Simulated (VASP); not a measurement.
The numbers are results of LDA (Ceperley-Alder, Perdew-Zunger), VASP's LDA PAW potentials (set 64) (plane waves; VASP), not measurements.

The input files of a VASP run:

POSCAR:
```
ZnF2
1
    4.6396842749     0.0000000000     0.0000000000
   -0.0000000000     4.6396842749     0.0000000000
    0.0000000000     0.0000000000     3.0938285647
Zn F
2 4
Direct
  1.0000000000   1.0000000000   0.0000000000
  0.5000000000   0.5000000000   0.5000000000
  0.3032236721   0.3032236721   0.0000000000
  0.8032236721   0.1967763279   0.5000000000
  0.1967763279   0.8032236721   0.5000000000
  0.6967763279   0.6967763279   1.0000000000
```

KPOINTS:
```
Automatic mesh
0
Gamma
5 5 7
0 0 0
```

INCAR:
```
SYSTEM  =  ZnF2
PREC  =  Accurate; ENCUT  =  620; LREAL  =  .False.
LASPH  =  .True.
EDIFF  =  1E-6; NELM  =  100; ALGO  =  Normal
LMAXMIX  =  4
ISMEAR  =  0; SIGMA  =  0.05
IBRION  =  2; NSW  =  40; ISIF  =  3
EDIFFG  =  -0.02
LWAVE  =  .False.; LCHARG  =  .False.
```

POTCAR, in this order: Zn F (LDA.64 set). Program: vasp_std.

The run wrote:

File OSZICAR:
```
       N       E                     dE             d eps       ncg     rms          rms(c)
DAV:   1     0.645060810412E+03    0.64506E+03   -0.30491E+04  1496   0.263E+03
DAV:   2     0.409342685132E+02   -0.60413E+03   -0.57727E+03  1651   0.596E+02
DAV:   3    -0.279581018564E+02   -0.68892E+02   -0.68491E+02  1761   0.206E+02
DAV:   4    -0.294921938624E+02   -0.15341E+01   -0.15327E+01  1670   0.329E+01
DAV:   5    -0.295063309463E+02   -0.14137E-01   -0.14135E-01  1747   0.312E+00    0.156E+01
DAV:   6    -0.270368279985E+02    0.24695E+01   -0.73624E+00  2459   0.460E+01    0.100E+01
DAV:   7    -0.271004201679E+02   -0.63592E-01   -0.19242E+00  1523   0.103E+01    0.587E+00
DAV:   8    -0.270934203125E+02    0.69999E-02   -0.61982E-01  2300   0.159E+01    0.165E+00
DAV:   9    -0.270436550503E+02    0.49765E-01   -0.18727E-01  2575   0.136E+01    0.236E-01
DAV:  10    -0.270472752417E+02   -0.36202E-02   -0.46376E-02  2155   0.233E+00    0.202E-01
DAV:  11    -0.270466410539E+02    0.63419E-03   -0.37129E-03  2315   0.126E+00    0.371E-02
DAV:  12    -0.270466977134E+02   -0.56660E-04   -0.57452E-04  1586   0.220E-01    0.207E-02
DAV:  13    -0.270466886017E+02    0.91118E-05   -0.66448E-05  1782   0.237E-01    0.567E-03
DAV:  14    -0.270466891751E+02   -0.57337E-06   -0.38582E-06  1418   0.267E-02
   1 F= -.27046689E+02 E0= -.27046689E+02  d E =-.270467E+02
       N       E                     dE             d eps       ncg     rms          rms(c)
DAV:   1    -0.270520330340E+02   -0.53444E-02   -0.91666E-02  1918   0.431E+00    0.562E-01
DAV:   2    -0.270472736997E+02    0.47593E-02   -0.18324E-02  1817   0.162E+00    0.169E-01
DAV:   3    -0.270468909458E+02    0.38275E-03   -0.50383E-04  1759   0.746E-01    0.919E-02
DAV:   4    -0.270467638423E+02    0.12710E-03   -0.23083E-04  2443   0.292E-01    0.189E-02
DAV:   5    -0.270467644626E+02   -0.62027E-06   -0.57997E-05  1672   0.105E-01    0.489E-03
DAV:   6    -0.270467644058E+02    0.56812E-07   -0.26482E-06  1191   0.430E-02
   2 F= -.27046764E+02 E0= -.27046764E+02  d E =-.752308E-04
       N       E                     dE             d eps       ncg     rms          rms(c)
DAV:   1    -0.270476614211E+02   -0.89696E-03   -0.15106E-02  1904   0.176E+00    0.228E-01
DAV:   2    -0.270468750964E+02    0.78632E-03   -0.30310E-03  1822   0.653E-01    0.686E-02
DAV:   3    -0.270468122827E+02    0.62814E-04   -0.83999E-05  1752   0.307E-01    0.374E-02
DAV:   4    -0.270467914518E+02    0.20831E-04   -0.37199E-05  2370   0.118E-01    0.773E-03
DAV:   5    -0.270467915594E+02   -0.10759E-06   -0.96593E-06  1544   0.411E-02
   3 F= -.27046792E+02 E0= -.27046792E+02  d E =-.102384E-03
```

File OUTCAR:
```
------------------------ aborting loop because EDIFF is reached ----------------------------------------
  FORCE on cell =-STRESS in cart. coord.  units (eV):
  Direction    XX          YY          ZZ          XY          YZ          ZX
  --------------------------------------------------------------------------------------
  Total        0.0011255      0.0011255      0.0886432      0.0000000      0.0000000      0.0000000
  in kB        0.0271229      0.0271229      2.1362538      0.0000000      0.0000000      0.0000000
  external PRESSURE =       0.7301666 kB  Pullay stress =       0.0000000 kB
  volume of cell :       66.48
      direct lattice vectors                 reciprocal lattice vectors
     4.636330819 -0.000000000  0.000000000     0.215687801 -0.000000000  0.000000000
     0.000000000  4.636330819  0.000000000     0.000000000  0.215687801  0.000000000
     0.000000000  0.000000000  3.092817416     0.000000000  0.000000000  0.323329788
 POSITION                                       TOTAL-FORCE (eV/Angst)
 -----------------------------------------------------------------------------------
      0.00000     -0.00000      0.00000         0.000000      0.000000     -0.000000
      2.31817      2.31817      1.54641         0.000000      0.000000     -0.000000
      1.40584      1.40584      0.00000        -0.001663     -0.001663      0.000000
      3.72401      0.91232      1.54641        -0.001663      0.001663     -0.000000
      0.91232      3.72401      1.54641         0.001663     -0.001663     -0.000000
      3.23049      3.23049      0.00000         0.001663      0.001663     -0.000000
 -----------------------------------------------------------------------------------
    total drift:                                0.000000     -0.000000     -0.000000
  FREE ENERGIE OF THE ION-ELECTRON SYSTEM (eV)
  ---------------------------------------------------
  free  energy   TOTEN  =       -27.0467915594 eV

  energy  without entropy=      -27.0467915594  energy(sigma->0) =      -27.04679156

 reached required accuracy - stopping structural energy minimisation
```
(Selected blocks of OUTCAR.)

### CONTCAR
```
ZnF2
   1.00000000000000
     4.6363308185429144   -0.0000000000000000    0.0000000000000000
     0.0000000000000000    4.6363308185429144    0.0000000000000000
     0.0000000000000000    0.0000000000000000    3.0928174159932125
  Zn              F
     2     4
Direct
     0.0000000000000000    0.0000000000000000    0.0000000000000000
     0.5000000000000000    0.5000000000000000    0.5000000000000000
     0.3032231144370784    0.3032231144370784    0.0000000000000000
     0.8032231144370784    0.1967768855629216    0.5000000000000000
     0.1967768855629216    0.8032231144370784    0.5000000000000000
     0.6967768855629216    0.6967768855629216    0.0000000000000000
```

**OUTCAR**
```
 val. band max:       -1.0608483704   @ k =   0.0000   0.0000   0.0000

 cond. band min:       2.3327900617   @ k =   0.0000   0.0000   0.0000


 Fermi energy:        -0.8335622192

 k-point     1 :       0.0000    0.0000    0.0000
  band No.  band energies     occupation
      1     -22.9443      2.00000
      2     -22.0209      2.00000
      3     -22.0209      2.00000
      4     -21.9837      2.00000
      5      -7.8305      2.00000
      6      -6.8287      2.00000
      7      -6.0039      2.00000
      8      -5.9757      2.00000
      9      -5.9757      2.00000
     10      -4.8146      2.00000
     11      -4.8146      2.00000
     12      -4.6614      2.00000
     13      -4.3012      2.00000
     14      -4.2182      2.00000
     15      -4.1796      2.00000
     16      -4.1796      2.00000
     17      -4.1302      2.00000
     18      -3.6528      2.00000
     19      -3.3542      2.00000
     20      -2.8036      2.00000
     21      -2.7985      2.00000
     22      -2.7985      2.00000
     23      -2.4152      2.00000
     24      -1.4488      2.00000
     25      -1.4488      2.00000
     26      -1.0608      2.00000
     27       2.3328      0.00000
     28       8.3183      0.00000
     29       8.3183      0.00000
     30       8.3698      0.00000
     31      12.1177      0.00000

 k-point     2 :       0.2000    0.0000    0.0000
  band No.  band energies     occupation
      1     -22.8726      2.00000
      2     -22.1702      2.00000
      3     -22.0065      2.00000
      4     -21.9324      2.00000
      5      -7.6243      2.00000
      6      -6.7707      2.00000
      7      -5.9673      2.00000
      8      -5.9600      2.00000
      9      -5.8781      2.00000
     10      -5.1796      2.00000
     11      -5.1419      2.00000
     12      -4.7437      2.00000
     13      -4.3731      2.00000
     14      -4.3224      2.00000
     15      -4.0978      2.00000
     16      -3.9759      2.00000
     17      -3.9711      2.00000
...
```

The compound is ZnF2 in the rutile structure. This run relaxes it. Symmetry was kept, so distortions that lower it aren't found.
